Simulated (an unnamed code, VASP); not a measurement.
# SnSe2 in two plane-wave programs, part 2 of 2

Wanted: the spread between two codes on one cell, functional and k mesh. The cell is generated by rule, not measured, and may not be a known phase. The cell is taken from a series of runs on this material, whose earlier steps may have relaxed, scaled, displaced or heated it; both programs get it as it stands.

VASP 6.6.1 and the unnamed code.

So far: Set-up; VASP: zone-centre phonons, PBEsol.

## Step 2: VASP: zone-centre phonons, PBEsol (continued)

Level of this step: PBEsol; plane waves and PAW (Sn_d, Se); invented cell (VASP).

Numbers of over 12 decimals in the logs are rounded to 6 here.

Parts of OUTCAR (step 2):

```text
ion  position               nearest neighbor table
   1  0.000  0.000  0.000-   3 2.57   4 2.57   3 2.57   4 2.57
   2  0.500  0.500  0.500-   5 2.57   6 2.57   6 2.57   5 2.57
   3  0.000  0.500  0.850-   1 2.57   1 2.57
   4  0.500  0.000  0.150-   1 2.57   1 2.57
   5  0.000  0.500  0.350-   2 2.57   2 2.57
   6  0.500  0.000  0.650-   2 2.57   2 2.57

  LATTYP: Found a simple tetragonal cell.
 ALAT       =     3.9384490835
 C/A-ratio  =     2.7901567606

 Subroutine GETGRP returns: Found 16 space group operations
 (whereof  8 operations were pure point group operations)

The static configuration has the point symmetry D_2d.
 The point group associated with its full space group is D_4h.

 Found     63 irreducible k-points:

   k-points           NKPTS =     63   k-points in BZ     NKDIM =     63   number of bands    NBANDS=     32

   dimension x,y,z NGX =    30 NGY =   30 NGZ =   80
   dimension x,y,z NGXF=    60 NGYF=   60 NGZF=  160

   ENCUT  =  500.0 eV  36.75 Ry    6.06 a.u.   7.18  7.18 20.04*2*pi/ulx,y,z

   NELECT =      52.0000    total number of electrons

 k-points in reciprocal lattice and weights: Automatic mesh
   0.00000000  0.00000000  0.00000000       0.003
   0.10000000  0.00000000  0.00000000       0.010
   0.20000000  0.00000000  0.00000000       0.010
   0.30000000  0.00000000  0.00000000       0.010
   0.40000000  0.00000000  0.00000000       0.010
   0.50000000  0.00000000  0.00000000       0.005
   0.10000000  0.10000000  0.00000000       0.010
   0.20000000  0.10000000  0.00000000       0.020
   0.30000000  0.10000000  0.00000000       0.020
[...]
0.50000000  0.40000000  0.50000000       0.010
   0.50000000  0.50000000  0.50000000       0.003

 average (electrostatic) potential at core
       1-103.4462       2-103.4462       3 -54.2359       4 -54.2359       5 -54.2359
       6 -54.2359

 Eigenvectors and eigenvalues of the dynamical matrix
 ----------------------------------------------------

   1 f  =    7.759091 THz    48.751804 2PiTHz  258.815404 cm-1    32.089006 meV
             X         Y         Z           dx          dy          dz
      0.000000  0.000000  0.000000     0.000000    0.000000   -0.533644
      1.969225  1.969225  5.494445    -0.000000   -0.000000   -0.533644
      0.000000  1.969225  9.344644    -0.000000   -0.000000    0.328043
      1.969225  0.000000  1.644247    -0.000000   -0.000000    0.328043
      0.000000  1.969225  3.850198    -0.000000   -0.000000    0.328043
      1.969225  0.000000  7.138692     0.000000    0.000000    0.328043

   2 f  =    7.592505 THz    47.705114 2PiTHz  253.258694 cm-1    31.400062 meV
             X         Y         Z           dx          dy          dz
      0.000000  0.000000  0.000000    -0.000000    0.000000    0.537364
      1.969225  1.969225  5.494445    -0.000000   -0.000000   -0.537364
      0.000000  1.969225  9.344644     0.000000   -0.000000   -0.324992
      1.969225  0.000000  1.644247     0.000000   -0.000000   -0.324992
      0.000000  1.969225  3.850198     0.000000    0.000000    0.324992
      1.969225  0.000000  7.138692    -0.000000    0.000000    0.324992

   3 f  =    6.219119 THz    39.075877 2PiTHz  207.447477 cm-1    25.720198 meV
             X         Y         Z           dx          dy          dz
      0.000000  0.000000  0.000000     0.402443   -0.105752   -0.000000
      1.969225  1.969225  5.494445    -0.402443    0.105752   -0.000000
      0.000000  1.969225  9.344644    -0.001909    0.145299   -0.000000
      1.969225  0.000000  1.644247    -0.552938    0.000502    0.000000
      0.000000  1.969225  3.850198     0.552938   -0.000502    0.000000
      1.969225  0.000000  7.138692     0.001909   -0.145299   -0.000000

   4 f  =    6.219119 THz    39.075877 2PiTHz  207.447477 cm-1    25.720198 meV
             X         Y         Z           dx          dy          dz
      0.000000  0.000000  0.000000     0.105752    0.402443   -0.000000
      1.969225  1.969225  5.494445    -0.105752   -0.402443   -0.000000
      0.000000  1.969225  9.344644    -0.000502   -0.552938    0.000000
      1.969225  0.000000  1.644247    -0.145299   -0.001909    0.000000
      0.000000  1.969225  3.850198     0.145299    0.001909   -0.000000
      1.969225  0.000000  7.138692     0.000502    0.552938   -0.000000

   5 f  =    5.963508 THz    37.469827 2PiTHz  198.921221 cm-1    24.663077 meV
             X         Y         Z           dx          dy          dz
      0.000000  0.000000  0.000000    -0.318636    0.301147   -0.000000
      1.969225  1.969225  5.494445    -0.318636    0.301147    0.000000
      0.000000  1.969225  9.344644    -0.011943   -0.380901   -0.000000
      1.969225  0.000000  1.644247     0.403021    0.011287    0.000000
      0.000000  1.969225  3.850198     0.403021    0.011287    0.000000
      1.969225  0.000000  7.138692    -0.011943   -0.380901   -0.000000

   6 f  =    5.963508 THz    37.469827 2PiTHz  198.921221 cm-1    24.663077 meV
             X         Y         Z           dx          dy          dz
      0.000000  0.000000  0.000000     0.301147    0.318636   -0.000000
      1.969225  1.969225  5.494445     0.301147    0.318636   -0.000000
      0.000000  1.969225  9.344644     0.011287   -0.403021    0.000000
      1.969225  0.000000  1.644247    -0.380901    0.011943   -0.000000
      0.000000  1.969225  3.850198    -0.380901    0.011943    0.000000
      1.969225  0.000000  7.138692     0.011287   -0.403021   -0.000000

   7 f  =    5.468005 THz    34.356487 2PiTHz  182.393006 cm-1    22.613840 meV
             X         Y         Z           dx          dy          dz
      0.000000  0.000000  0.000000    -0.000000    0.000000   -0.000000
      1.969225  1.969225  5.494445    -0.000000    0.000000   -0.000000
      0.000000  1.969225  9.344644     0.000000   -0.000000    0.500000
      1.969225  0.000000  1.644247     0.000000    0.000000   -0.500000
      0.000000  1.969225  3.850198     0.000000   -0.000000   -0.500000
      1.969225  0.000000  7.138692    -0.000000   -0.000000    0.500000

   8 f  =    5.284997 THz    33.206618 2PiTHz  176.288539 cm-1    21.856983 meV
             X         Y         Z           dx          dy          dz
      0.000000  0.000000  0.000000    -0.000000   -0.000000    0.000000
      1.969225  1.969225  5.494445    -0.000000   -0.000000    0.000000
      0.000000  1.969225  9.344644     0.000000    0.000000    0.500000
      1.969225  0.000000  1.644247     0.000000    0.000000   -0.500000
      0.000000  1.969225  3.850198     0.000000   -0.000000    0.500000
      1.969225  0.000000  7.138692    -0.000000    0.000000   -0.500000

   9 f  =    1.858201 THz    11.675418 2PiTHz   61.982897 cm-1     7.684896 meV
             X         Y         Z           dx          dy          dz
      0.000000  0.000000  0.000000     0.077198   -0.271602   -0.000000
      1.969225  1.969225  5.494445    -0.077198    0.271602   -0.000000
      0.000000  1.969225  9.344644    -0.167907   -0.199719   -0.000000
      1.969225  0.000000  1.644247     0.056767    0.590737   -0.000000
      0.000000  1.969225  3.850198    -0.056767   -0.590737   -0.000000
      1.969225  0.000000  7.138692     0.167907    0.199719   -0.000000

  10 f  =    1.858201 THz    11.675418 2PiTHz   61.982897 cm-1     7.684896 meV
             X         Y         Z           dx          dy          dz
      0.000000  0.000000  0.000000     0.271602    0.077198   -0.000000
      1.969225  1.969225  5.494445    -0.271602   -0.077198    0.000000
      0.000000  1.969225  9.344644    -0.590737    0.056767   -0.000000
      1.969225  0.000000  1.644247     0.199719   -0.167907   -0.000000
      0.000000  1.969225  3.850198    -0.199719    0.167907    0.000000
      1.969225  0.000000  7.138692     0.590737   -0.056767    0.000000

  11 f  =    1.351910 THz     8.494299 2PiTHz   45.094855 cm-1     5.591047 meV
             X         Y         Z           dx          dy          dz
      0.000000  0.000000  0.000000    -0.046133    0.300401    0.000000
      1.969225  1.969225  5.494445    -0.046133    0.300401   -0.000000
      0.000000  1.969225  9.344644     0.090835    0.219975    0.000000
      1.969225  0.000000  1.644247    -0.033782   -0.591481    0.000000
      0.000000  1.969225  3.850198    -0.033782   -0.591481   -0.000000
      1.969225  0.000000  7.138692     0.090835    0.219975   -0.000000

  12 f  =    1.351910 THz     8.494299 2PiTHz   45.094855 cm-1     5.591047 meV
             X         Y         Z           dx          dy          dz
      0.000000  0.000000  0.000000    -0.300401   -0.046133   -0.000000
      1.969225  1.969225  5.494445    -0.300401   -0.046133    0.000000
      0.000000  1.969225  9.344644     0.591481   -0.033782   -0.000000
      1.969225  0.000000  1.644247    -0.219975    0.090835   -0.000000
      0.000000  1.969225  3.850198    -0.219975    0.090835    0.000000
      1.969225  0.000000  7.138692     0.591481   -0.033782    0.000000

  13 f  =    1.198332 THz     7.529344 2PiTHz   39.972063 cm-1     4.955902 meV
             X         Y         Z           dx          dy          dz
      0.000000  0.000000  0.000000     0.000000    0.000000   -0.459608
      1.969225  1.969225  5.494445     0.000000   -0.000000    0.459608
      0.000000  1.969225  9.344644    -0.000000    0.000000   -0.379974
      1.969225  0.000000  1.644247     0.000000   -0.000000   -0.379974
      0.000000  1.969225  3.850198     0.000000   -0.000000    0.379974
      1.969225  0.000000  7.138692    -0.000000   -0.000000    0.379974
    [... 43 further lines ...]
      0.000000  1.969225  3.850198    -0.000000   -0.000000   -0.377343
      1.969225  0.000000  7.138692    -0.000000   -0.000000   -0.377343

 ELASTIC MODULI CONTR FROM IONIC RELAXATION (kBar)
 Direction    XX          YY          ZZ          XY          YZ          ZX
 --------------------------------------------------------------------------------
 XX        -267.6138     66.7838   -280.1972      0.0000      0.0000     -0.0000
 YY          66.7838   -267.6138   -280.1972      0.0000     -0.0000      0.0000
 ZZ        -280.1972   -280.1972   -781.8604      0.0000      0.0000     -0.0000
 XY           0.0000      0.0000      0.0000      0.0000      0.0000      0.0000
 YZ           0.0000     -0.0000      0.0000      0.0000   -375.3108      0.0000
 ZX          -0.0000      0.0000     -0.0000      0.0000      0.0000   -410.8768
 --------------------------------------------------------------------------------
```

## Step 3: unnamed code: zone-centre phonons, PBEsol

The unnamed code runs on its default PAW (the set named soft_2) files.

The same cell, functional, mesh and smearing now go to the unnamed code, which takes its cutoff from its data sets.

Contents of input.yaml:

```yaml
crystal:
  lattice:
    - [3.9384490835, 0.0, 0.0]
    - [0.0, 3.9384490835, 0.0]
    - [0.0, 0.0, 10.9888903365]
  atoms:
    - { symbol: Sn, position: [0.0, 0.0, 0.0] }
    - { symbol: Sn, position: [0.5, 0.5, 0.5] }
    - { symbol: Se, position: [0.0, 0.5, 0.8503719095] }
    - { symbol: Se, position: [0.5, 0.0, 0.1496280905] }
    - { symbol: Se, position: [0.0, 0.5, 0.3503719095] }
    - { symbol: Se, position: [0.5, 0.0, 0.6496280905] }
kpoints:
  mp_grid: { grid: [10, 10, 4] }
hamiltonian:
  xc: pbesol
scf:
  occupations: { method: methfessel_paxton, width: 0.2 }
output:
  eigenvalues: true
phonons:
  method: dfpt
```

Run with:

```sh
$ dft run input.yaml --threads 4 --pin off --max-ram 7168MiB --backend cpu --events-out ev --progress --plain --runs-dir out
```

Log:

```text
zone centre: on kpoints.mp_grid the ground state, and the responses unless they are solved on pairs of k-points, stand on 108 of the mesh's 400 k-points, reduced under 4 symmetry operations, with k and −k counted as one. Each operation leaves every solved displacement unchanged or reverses it
Engine: dft, aarch64-unknown-linux-gnu
Pseudopotentials: kind: paw
Pseudopotential: Sn, paw, valence charge 14, recommended cutoff 420 eV (normal), Sn.paw
Pseudopotential: Se, paw, valence charge 16, recommended cutoff 420 eV (normal), Se.paw
Functional definition: PBEsol
  exchange = pbesol_x
  correlation = pbesol_c
Crystal: 6 atoms, lattice volume = 170.453 Å³
Basis set: ecut = 420 eV, 3381 PW (Γ), exchange–correlation on 60×60×160 points (8 copies of the dense FFT grid, shifted against one another)
Bands: 56, of which v1, the nominal top of the filled ones, is band 46 counted from 1 (45 counted from 0)
Symmetry: 16 space group operations
k-points: 108 of 400 (irreducible under 4 space group operations, time reversal used)
Non-local potential: Sn, projectors of the file, l = 0: 2, l = 1: 2, l = 2: 2, l = 3: 2
Non-local potential: Se, projectors of the file, l = 0: 2, l = 1: 2, l = 2: 3, l = 3: 1
PAW form: soft (Blöchl's): semilocal exchange-correlation on the pseudo side does not see the compensation charge
PAW frozen core: Sn, regenerated for the run's functional, and the local potential with it (the file was generated under x = pbe(κ = 0.804, μ = 0.219515), c = pbe(β = 0.066725))
PAW frozen core: Se, regenerated for the run's functional, and the local potential with it (the file was generated under x = pbe(κ = 0.804, μ = 0.219515), c = pbe(β = 0.066725))
PAW one-centre angular grid: Sn, 590 points (default); XC on 64 Gauss nodes
PAW one-centre angular grid: Se, 590 points (default); XC on 64 Gauss nodes
Initial density: superposition of atomic densities (neutral atoms: chi_scale 0, normalization atom), corrected by the library's trained network
Initial wavefunctions: pseudopotential atomic-orbital guess
Functional: x = pbesol(κ = 0.804, μ = 0.123457), c = pbesol(β = 0.046)
SCF iter   1: F=—  HF=-33597.930402 eV  |F-HF|=—  |Δ(HF+E_count)|=         —  Δρ=2.60e-3  dr2=1.79e-2  ethr=1.77e-3  ⟨swp⟩=7.1  Hψ=23523  notcnv=0
preconditioner: auto → LDOS  [insulator: Δε(μ)=0.295 eV  Ē_g=9.649 eV  σ=0.200 eV  W_gap=0.73  n_scr=48 (ndim 8)  ℏωp=16.1 eV  f_vac=0.047  D(μ)=0.55/eV (n_scr^D=2)  ε∞_Penn≈3.8  β→1.0]
SCF iter   2: F=—  HF=-33597.935619 eV  |F-HF|=—  |Δ(HF+E_count)|=   5.22e-3  S|Δr|=    0.00e0  Δρ=2.71e-3  dr2=3.70e-2  ethr=1.95e-5  ⟨swp⟩=2.0  Hψ=12011  notcnv=0  defer=1
SCF iter   3: F=—  HF=-33597.924938 eV  |F-HF|=—  |Δ(HF+E_count)|=   1.07e-2  S|Δr|=    0.00e0  Δρ=7.30e-4  dr2=3.80e-3  ethr=1.95e-5  ⟨swp⟩=2.1  Hψ=10736  notcnv=0  defer=1
SCF iter   4: F=—  HF=-33597.923896 eV  |F-HF|=—  |Δ(HF+E_count)|=   1.04e-3  S|Δr|=    0.00e0  Δρ=1.23e-4  dr2=3.87e-5  ethr=4.13e-6  ⟨swp⟩=2.0  Hψ=6923  notcnv=0  defer=1
SCF iter   5: F=—  HF=-33597.923873 eV  |F-HF|=—  |Δ(HF+E_count)|=   2.27e-5  S|Δr|=    0.00e0  Δρ=2.11e-5  dr2=6.32e-7  ethr=4.20e-8  ⟨swp⟩=2.0  Hψ=10728  notcnv=0  defer=1
SCF iter   6: F=—  HF=-33597.923873 eV  |F-HF|=—  |Δ(HF+E_count)|=   3.42e-9  S|Δr|=    0.00e0  Δρ=3.31e-6  dr2=1.49e-8  ethr=6.87e-10  ⟨swp⟩=2.0  Hψ=8518  notcnv=0  defer=1
SCF iter   7: F=—  HF=-33597.923873 eV  |F-HF|=—  |Δ(HF+E_count)|=  1.89e-10  S|Δr|=    0.00e0  Δρ=1.14e-6  dr2=1.60e-9  ethr=1.62e-11  ⟨swp⟩=2.0  Hψ=10728  notcnv=0  defer=1
SCF iter   8: F=—  HF=-33597.923873 eV  |F-HF|=—  |Δ(HF+E_count)|=  8.29e-10  S|Δr|=    0.00e0  Δρ=1.76e-7  dr2=2.06e-11  ethr=1.74e-12  ⟨swp⟩=2.0  Hψ=8561  notcnv=0  defer=1
SCF iter   9: F=-33597.923873 eV  HF=-33597.923873 eV  |F-HF|=7.28e-12  |Δ(HF+E_count)|=  2.91e-11  S|Δr|=    0.00e0  Δρ=4.04e-8  dr2=1.37e-12  ethr=1.00e-12  ⟨swp⟩=10.4  Hψ=27869  notcnv=0
SCF 1 converged in 9 iterations: F = -33597.923873 eV  dr2 = 1.37e-12
  greatest PAW one-centre occupation: 1.000 electrons in one spin orbital (limit 2), on the Se atom at site 4 (counted from 0), in its partial waves of l = 2
DFPT response loops at Γ: preconditioner auto → Kerker (q_TF=auto, 2.462 Å⁻¹) (partly filled bands, converged f_vac=0.040); β = 1.00, the filter's whole step (`scf.mixing.beta` (0.50) is not read by the response loops under this deck's `scf.mixing.preconditioner`; to damp them name `kerker` or `kerker_dos`, under which they read `scf.mixing.beta`, and type it under 1.00, their step now; both keys bind the ground state too); Broyden in place of MSR1
SCF converged after 9 iterations
Stability not checked: this state was not tested for a lower state beside it, because cold or Methfessel-Paxton smearing, or corrected tetrahedra, fill the levels in a way that the test cannot read (fill_not_monotonic; see scf.lower_state_search)
Free energy (F): -33597.923873 eV
Harris-Foulkes:  -33597.923873 eV  (|F-HF|=7.28e-12)
Internal energy: -33597.930046 eV  (E = F + TS)
E sigma→0 (E₀):  -33597.925416 eV
Entropy (-TS):   0.006173 eV (1.029 meV/atom)
Fermi energy:    7.266496 eV
Step filling:    the computed levels leave a gap of 0.0289 eV = 0.1 smearing widths at the electron count; against every level under it full and every level over it empty, smearing changes F+E_penalty+E_count by +2.701 meV and its σ→0 estimate by +1.158 meV
--- Per-component energies (eV) ---
  E_band       = -1843.674722
  E_kinetic    = 846.387987
  E_local      = -12315.669796  (includes V_loc(G=0)·N_el)
  E_nonlocal   = -2428.762831
  E_hartree    = 6242.840589
  E_xc         = -1168.088036
  E_vxc        = -581.776188  (∫ρ·V_xc dr)
  E_paw        = -15608.600189  (= ΣΔE_a)
  E_vpaw       = 150.467182  (= ΣTr[D̂ρ^β])
  E_aug_tail   = -0.002265  (compensation charges beyond the density's cutoff)
  E_ewald      = -9170.638986
  E_core_change = 4.603481  (= ΣΔE_core)
  E_smearing   = 0.006173  (= −TS)
  E_closure    = 0.000000  (closes the sum)
  Σ components = -33597.923873   (vs F -33597.923873, Δ=0.00e0)
--- Band table (eV; the first three rows and the last of 108) ---
  k-point 0: bands = [... 42 lower, 6.0300, 6.0300, 7.2024, 7.2024, 7.2314, 8.9907, 9.0830, 9.0988, ... 6 higher]
  k-point 1: bands = [... 42 lower, 6.1412, 6.1412, 7.1174, 7.1174, 7.5275, 8.6457, 9.0759, 9.2769, ... 6 higher]
  k-point 2: bands = [... 42 lower, 6.2651, 6.2651, 7.0145, 7.0145, 8.0745, 8.0745, 9.2317, 9.2317, ... 6 higher]
  k-point 107: bands = [... 42 lower, 4.9555, 4.9555, 5.2332, 5.2332, 8.9254, 8.9254, 9.8752, 9.8752, ... 6 higher]
--- Phonons (Γ-DFPT): 5 representative perturbations + reference, on 108 of 400 k-points (Σ response iterations 15) ---
  k mesh reduced under 4 symmetry operations, with k and −k counted as one. Each operation leaves every solved displacement unchanged or reverses it
  ASR residual: 9.398e-5 → 0.000e0 eV/Å²; symmetrization residual: 2.263e-5 eV/Å²
  ASR residual per site (eV/Å²): 5.40e-5 5.40e-5 9.40e-5 9.40e-5 9.40e-5 9.40e-5
  Γ frequencies (cm⁻¹): 0.00 0.00 0.00 33.14 33.14 41.08 45.55 45.55 62.03 62.03 175.79 181.41 198.73 198.73 207.17 207.17 252.84 258.13
  non-analytic LO–TO correction: not included (Born effective charges unavailable; polar crystals: no LO–TO splitting at Γ)
```

Wall time 3.2 min (4 threads of Arm Neoverse V1, shared host); peak memory 3.2 GiB.

## Step 4: Side by side

Known differences besides the potentials themselves: the data sets hold 92 valence electrons in the unnamed code (on its default PAW (the set named soft_2) files) and 52 in VASP; the cutoff is 420 eV in the unnamed code and 500 eV in VASP; the unnamed code makes its cores anew for this functional, VASP keeps those of its PBE data sets. Total energies have different zeros and are not compared.

The two programs side by side:

```csv
quantity,unnamed code,VASP,difference
optical mode 1 to 2 (cm⁻¹),33.1,32.8,+0.3
optical mode 3 (cm⁻¹),41.1,40.0,+1.1
optical mode 4 to 5 (cm⁻¹),45.5,45.1,+0.5
optical mode 6 to 7 (cm⁻¹),62.0,62.0,+0.08 %
optical mode 8 (cm⁻¹),175.8,176.3,-0.28 %
optical mode 9 (cm⁻¹),181.4,182.4,-0.54 %
optical mode 10 to 11 (cm⁻¹),198.7,198.9,-0.10 %
optical mode 12 to 13 (cm⁻¹),207.2,207.4,-0.13 %
optical mode 14 (cm⁻¹),252.8,253.3,-0.17 %
optical mode 15 (cm⁻¹),258.1,258.8,-0.26 %
```

Modes are paired by rising frequency, not by their patterns, so a pair may set unlike modes beside each other; they are those without the splitting of longitudinal modes.

## Step 5: Summary of results

```
r.m.s. difference of the optical zone-centre modes, each program's sorted by frequency (zone-centre phonons, PBEsol) : 0.51 cm⁻¹
difference in optical mode 9 (zone-centre phonons, PBEsol)                                                           : -0.5 %
```

In words: The r.m.s. difference of the optical zone-centre modes, each program's sorted by frequency is 0.51 cm⁻¹ (zone-centre phonons, PBEsol). The data sets hold unlike numbers of valence electrons (92 in the unnamed code and 52 in VASP), so part of the differences may come from the potentials. Among the rows given in per cent, the largest difference of the zone-centre phonons, PBEsol pair is in optical mode 9, -0.5 %. How closely two codes agree says nothing of how well the functional describes the real material.

[Lines on the potential files, build, host, timing and source positions are cut from VASP's logs without a mark.]

[Logs are printed without paths, hosts, clocks, repeated set-up lines and the standing remarks that a program may print on its own settings, such as how far it seeks lower states.]

[Hosts, paths, dates, database ids (printed as entryN), source tags and the programs' standing remarks are cut or masked in the printed files.]

[VASP runs that did not converge can be left out without a line of their own.]
